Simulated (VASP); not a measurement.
Sr (fcc) is relaxed at rising pressure, each step from the one before. Symmetry mostly holds the structure type, and other phases were not tried. The mesh follows the cell, and a change of mesh leaves a small step in the series.

Consider the following.

```
CELL_PARAMETERS angstrom
      0.00000     2.89110     2.89110
      2.89110     0.00000     2.89110
      2.89110     2.89110     0.00000
ATOMIC_POSITIONS crystal
  Sr 0.00000 0.00000 0.00000
```

The numbers are results of LDA (Ceperley-Alder, Perdew-Zunger), VASP's LDA PAW potentials (set 64) (plane waves; VASP 6.6.1), not measurements. Run with 500 eV cut-off, Γ-centred meshes as listed, Gaussian smearing of 0.050 eV at 0 GPa and first-order Methfessel-Paxton smearing of 0.1 eV at all higher pressures, potentials Sr_sv.

```tsv
P (GPa)	V (Å³/atom)	H − H(0) (eV/atom)	space group	k-mesh
0	48.33	0.000	Fm-3m	8×8×8
5	37.90	1.337	Fm-3m	12×12×12
10	?	?	Fm-3m	12×12×12
20	26.14	4.240	Fm-3m	13×13×13
30	22.63	5.756	Fm-3m	14×14×14
45	?	?	Fm-3m	15×15×15
```

What belongs in the gaps?

- 10, V (Å³/atom): 32.67
- 10, H − H(0) (eV/atom): 2.429
- 45, V (Å³/atom): 19.28
- 45, H − H(0) (eV/atom): 7.704

Pressures at which the relaxation failed are left out.

The compound is Sr in the fcc structure.
